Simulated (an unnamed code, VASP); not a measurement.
# Ba5Hf37O79 (glassy Ba4.1Hf30.6O65.3): VASP beside the unnamed code, part 2 of 2

One calculation is typed for both programs; each brings its own data sets. How far apart do they land? Of the first pair: The structure shown is the start of the unnamed-code relaxation below; VASP solves that cell, so the two are compared at the walk's first step.

VASP 6.6.1 and the unnamed code.

So far. Step 4 (Differences): The forces differ by 64 meV/Å r.m.s., which is 9.8 % of the r.m.s. force of 0.650 eV/Å (both taken over all components). Step 5 (unnamed code: relaxation, revPBE): This is the run of step 2 again, met here at its other cell.

### Step 6. VASP: single point, revPBE, relaxed cell, pair 2

Level of this step: revPBE; plane waves and PAW (Ba_sv, Hf_pv, O) (VASP).

The same cell, functional and mesh now go to VASP, with its own data sets.

Input file INCAR:

```
SYSTEM = Ba5Hf37O79
PREC = Accurate
ENCUT = 600
EDIFF = 1E-06
NELM = 120
ISMEAR = 0
SIGMA = 0.01
LREAL = Auto
ALGO = Normal
GGA = RE
NBANDS = 544
LASPH = .TRUE.
LORBIT = 11
LWAVE = .FALSE.
LCHARG = .FALSE.
ISIF = 2
GGA_COMPAT = .FALSE.
EFERMI = MIDGAP
NCORE = 4
```

Input file POSCAR:

```
Ba5Hf37O79
1.0
   12.0671690000      0.1527120000     -0.0325520000
    0.1527120000     11.7916030000      0.2012680000
   -0.0325520000      0.2012680000     11.8027440000
Ba Hf O
5 37 79
Direct
    0.8439700000      0.8178100000      0.6668500000
    0.1247300000      0.1232300000      0.2630000000
    0.1962300000      0.5285700000      0.8982300000
    0.9821400000      0.8189400000      0.0744700000
    0.2806800000      0.0669000000      0.6445700000
    0.5889900000      0.6320400000      0.7196800000
    0.6070700000      0.8806900000      0.5013900000
    0.5703000000      0.2881500000      0.1779500000
    0.1306000000      0.8320100000      0.7840100000
    0.7705900000      0.3255800000      0.9285100000
    0.2986600000      0.3428600000      0.1402400000
    0.3738500000      0.3006000000      0.3982100000
    0.5087300000      0.4972300000      0.9970900000
    0.4824200000      0.0050700000      0.0399900000
    0.6705200000      0.8033200000      0.9259100000
    0.3244000000      0.4668700000      0.5899700000
    0.0520900000      0.5367400000      0.1721000000
    0.0914400000      0.3839700000      0.4098200000
    0.7674000000      0.0949300000      0.1258200000
    0.8876600000      0.5627500000      0.8696200000
    0.3206800000      0.7459900000      0.5806200000
    0.3689500000      0.7683000000      0.8975200000
    0.0444800000      0.2813900000      0.7613400000
    0.8547000000      0.2931200000      0.2792500000
    0.5526600000      0.7398800000      0.2242600000
    0.6379800000      0.0728600000      0.7701000000
    0.3686300000      0.2627400000      0.8629700000
    0.2739600000      0.6114300000      0.2972800000
    0.8590900000      0.9791200000      0.3522700000
    0.8133900000      0.4191000000      0.6009700000
[... 85 atom lines left out ...]
    0.2213700000      0.5014900000      0.1425700000
    0.6305600000      0.9754400000      0.6358500000
    0.2124000000      0.6011200000      0.6192000000
    0.9896200000      0.7094400000      0.4981100000
    0.9869600000      0.8902700000      0.8501700000
    0.9032300000      0.1204700000      0.2460100000
```

Input file KPOINTS:

```
Automatic mesh
0
Gamma
1 1 1
0 0 0
```

PAW data sets: Ba_sv, Hf_pv and O (PBE family, release 64).

Started as:

```sh
$ mpirun -np 16 vasp_gam
```

The program printed:

```text
[banner, memory and clock lines left out]
running   16 mpi-ranks, on    1 nodes
[...]
[... a notice as in an earlier step ...]

 LDA part: xc-table for (Slater+PW92), standard interpolation
 POSCAR, INCAR and KPOINTS ok, starting setup
[...]
entering main loop
       N       E                     dE             d eps       ncg     rms          rms(c)
DAV:   1     0.922293144457E+04    0.92229E+04   -0.61331E+05  1096   0.191E+03
DAV:   2    -0.495768720242E+03   -0.97187E+04   -0.93536E+04  1336   0.492E+02
DAV:   3    -0.133076960475E+04   -0.83500E+03   -0.82949E+03  1280   0.126E+02
DAV:   4    -0.135280206283E+04   -0.22032E+02   -0.21939E+02  1304   0.212E+01
[...]
DAV:  18    -0.113353682889E+04   -0.54286E-05   -0.75819E-06  1088   0.439E-03    0.112E-02
DAV:  19    -0.113353683128E+04   -0.23969E-05   -0.19120E-06   984   0.229E-03    0.217E-03
DAV:  20    -0.113353683164E+04   -0.35680E-06   -0.92293E-07   768   0.154E-03
   1 F= -.11335368E+04 E0= -.11335368E+04  d E =0.000000E+00
```

From OUTCAR (step 6):

```text
  FREE ENERGIE OF THE ION-ELECTRON SYSTEM (eV)
  ---------------------------------------------------
  free  energy   TOTEN  =     -1133.5368316412 eV

  energy  without entropy=    -1133.5368316412  energy(sigma->0) =    -1133.53683164
```

The run ends at a pressure of -2.09 GPa, with forces up to 0.37 eV/Å.

### Step 7. Side by side

What differs besides the data sets and the points named for the pairs above, as far as they apply: the data sets hold 1486 valence electrons in the unnamed code (on its default PAW (the set named soft_2) files) and 894 in VASP; the cutoff is 420 eV in the unnamed code and 600 eV in VASP (PREC = Accurate, projectors in real space). Total energies have different zeros and are not compared.

Compared:

```
              quantity  unnamed  VASP  difference
        pressure (GPa)    0.03  -2.09       +2.12
gap on the k mesh (eV)   3.783  3.744      +0.038
```

Forces on 7 of the 121 atoms, those with the largest forces and the largest differences (eV/Å; atoms numbered as in POSCAR):

```
atom         unnamed x, y, z            VASP x, y, z
 O44  -0.004, -0.004, -0.007    0.075, 0.191, -0.120
 O48    -0.008, 0.004, 0.006  -0.160, -0.073, -0.137
 O60    0.016, -0.002, 0.014  -0.205, -0.104, -0.001
 O61    -0.015, 0.009, 0.000    -0.344, 0.133, 0.010
O104    0.001, 0.000, -0.001   -0.128, -0.087, 0.197
O108    0.005, 0.003, -0.001   -0.116, 0.220, -0.084
O115    0.008, -0.002, 0.002     0.227, 0.065, 0.023
```

The forces differ by 67 meV/Å r.m.s., where the r.m.s. force is 0.008 eV/Å in the unnamed code and 0.067 eV/Å in VASP: the atoms lie near their places of rest in the unnamed code, so a percentage would say little (all taken over all components). A gap on the mesh is an upper bound, since the band edges may lie between its points; neither run holds spin-orbit coupling, which can move the band edges of a compound of Hf.

### Step 8. Results

```json
{
  "r.m.s. force difference (single point, revPBE, start cell, pair 1)": "9.8 % of the r.m.s. force",
  "r.m.s. force difference (single point, revPBE, relaxed cell, pair 2)": "67 meV/Å",
  "difference in pressure (single point, revPBE, relaxed cell, pair 2)": "2.1 GPa"
}
```

The r.m.s. force difference is 67 meV/Å (single point, revPBE, relaxed cell, pair 2), beyond the 12 meV/Å picked in this series as the mark of a large difference. The data sets hold unlike numbers of valence electrons (1486 in the unnamed code and 894 in VASP), so part of the differences may come from the potentials. What causes the difference of the single point, revPBE, start cell, pair 1 pair stays open here. By the marks of this series, far apart in the single point, revPBE, relaxed cell, pair 2 pair: the r.m.s. force difference, 67 meV/Å and the difference in pressure, 2.1 GPa. What causes the difference of the single point, revPBE, relaxed cell, pair 2 pair stays open here. Such differences can come from data sets, numerical settings and the points named under the comparisons, not from the functional's error against experiment.

[Lines on the potential files, build, host, timing and source positions are cut from VASP's logs without a mark.]

[Logs are printed without paths, hosts, clocks, repeated set-up lines and the standing remarks that a program may print on its own settings, such as how far it seeks lower states.]

[Hosts, paths, dates, database ids (printed as entryN), source tags and the programs' standing remarks are cut or masked in the printed files.]

[VASP runs that did not converge can be left out without a line of their own.]
